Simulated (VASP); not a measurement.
All values below come from PBE GGA, VASP's PBE PAW potentials (set 64) (plane waves; VASP).

Input for VASP

### KPOINTS
```
Automatic mesh
0
Gamma
9 9 9
0 0 0
```

File POSCAR:
```
Bi
1.0
  4.0729710000  -2.3418570000   0.0000000000
  4.0729710000   2.3418570000   0.0000000000
  2.8582590000   0.0000000000   3.8141740000
Bi
2
direct
  0.2340000000   0.2340000000   0.2340000000
  0.7717410000   0.7717410000   0.7660000000
```

**INCAR**
```
SYSTEM = Bi
PREC = Accurate
ENCUT = 400
EDIFF = 1E-5
NELM = 100
ALGO = Normal
LREAL = .FALSE.
LASPH = .TRUE.
ISMEAR = 1
SIGMA = 0.1
GGA = PE
LMAXMIX = 4
LWAVE = .FALSE.
LCHARG = .FALSE.
ISIF = 2
```

POTCAR, in this order: Bi_d (PBE.64 set). Program: vasp_std.

Task: What will the output report for the number of irreducible k-points (NKPTS), number of bands (NBANDS), largest plane-wave count, number of space-group operations, FFT grid (NGX, NGY, NGZ)?

Result: 
```yaml
number of irreducible k-points (NKPTS): 205
number of bands (NBANDS): 19
largest_plane_wave_count: 1340
number_of_space_group_operations: 4
FFT grid (NGX, NGY, NGZ): 32 × 32 × 32
```

The crystal is Bi in a distorted A7 structure: the cell is strained and the atoms are shifted off their ideal sites, which lowers the symmetry from R-3m to C2/m. Undistorted A7 Bi has more symmetry operations and fewer irreducible k-points. The cell was not relaxed at this level. The run is one of a series of settings (EDIFF = 1E-5 against the base run), some of them coarse on purpose.
